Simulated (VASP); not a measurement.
Input:

```yaml
crystal:
  lattice:
    - [1.50902, -2.61370, 0.00000]
    - [1.50902, 2.61370, 0.00000]
    - [0.00000, 0.00000, 3.18648]
  atoms:
    - { symbol: Ti, position: [0.00000, 0.00000, 0.00000] }
    - { symbol: B, position: [0.33333, 0.66667, 0.50000] }
    - { symbol: B, position: [0.66667, 0.33333, 0.50000] }
```

Level of theory: PBEsol GGA, VASP's PBE PAW potentials (set 64) (plane waves; VASP). Numerical set-up: 600 eV cut-off, 18×18×14 Γ-centred mesh, first-order Methfessel-Paxton smearing of 0.10 eV, potentials Ti_sv B.

Each row applies one change to this cell, which was relaxed at other settings and keeps the small stress of the first row; at a fixed cut-off the stress holds a Pulay part, so it need not integrate to ΔE exactly. Stress is in GPa, positive when the cell is compressed.

```
change                      ΔE (meV/atom)     σxx     σyy     σzz  largest shear component, with its sign (GPa)  largest force (eV/Å)
--------------------------  -------------  ------  ------  ------  --------------------------------------------  --------------------
none                                  0.0    0.11    0.11    0.06                                          0.00                 0.000
isotropic strain of +0.5 %            1.4   -4.05   -4.05   -3.30                                          0.00                 0.000
isotropic strain of -0.5 %            1.8    4.52    4.52    3.63                                          0.00                 0.000
isotropic strain of +1.0 %            5.8   -7.96   -7.96   -6.44                                          0.00                 0.000
isotropic strain of -1.0 %            6.8    9.21    9.21    7.46                                          0.00                 0.000
isotropic strain of +1.5 %            [?]     [?]     [?]     [?]                                           [?]                   [?]
isotropic strain of -1.5 %            [?]     [?]     [?]     [?]                                           [?]                   [?]
isotropic strain of +2.0 %           23.2  -15.08  -15.08  -12.12                                          0.00                 0.000
isotropic strain of -2.0 %           27.3   19.48   19.48   15.89                                          0.00                 0.000
isotropic strain of +2.5 %           35.9  -18.32  -18.32  -14.68                                          0.00                 0.000
isotropic strain of -2.5 %           43.1   25.09   25.09   20.53                                          0.00                 0.000
isotropic strain of +3.0 %           51.2  -21.35  -21.35  -17.06                                          0.00                 0.000
isotropic strain of -3.0 %           62.8   31.04   31.04   25.46                                          0.00                 0.000
```

### Question
Fill in the missing entries.

### Answer

- isotropic strain of -1.5 %, ΔE (meV/atom): 15.3
- isotropic strain of -1.5 %, σxx: 14.19
- isotropic strain of -1.5 %, σyy: 14.19
- isotropic strain of -1.5 %, σzz: 11.54
- isotropic strain of -1.5 %, largest shear component, with its sign (GPa): 0.00
- isotropic strain of -1.5 %, largest force (eV/Å): 0.000
- isotropic strain of +1.5 %, ΔE (meV/atom): 13.1
- isotropic strain of +1.5 %, σxx: -11.63
- isotropic strain of +1.5 %, σyy: -11.63
- isotropic strain of +1.5 %, σzz: -9.38
- isotropic strain of +1.5 %, largest shear component, with its sign (GPa): 0.00
- isotropic strain of +1.5 %, largest force (eV/Å): 0.000

Only isotropic strains are listed.

The compound is TiB2 in the AlB2 type structure.
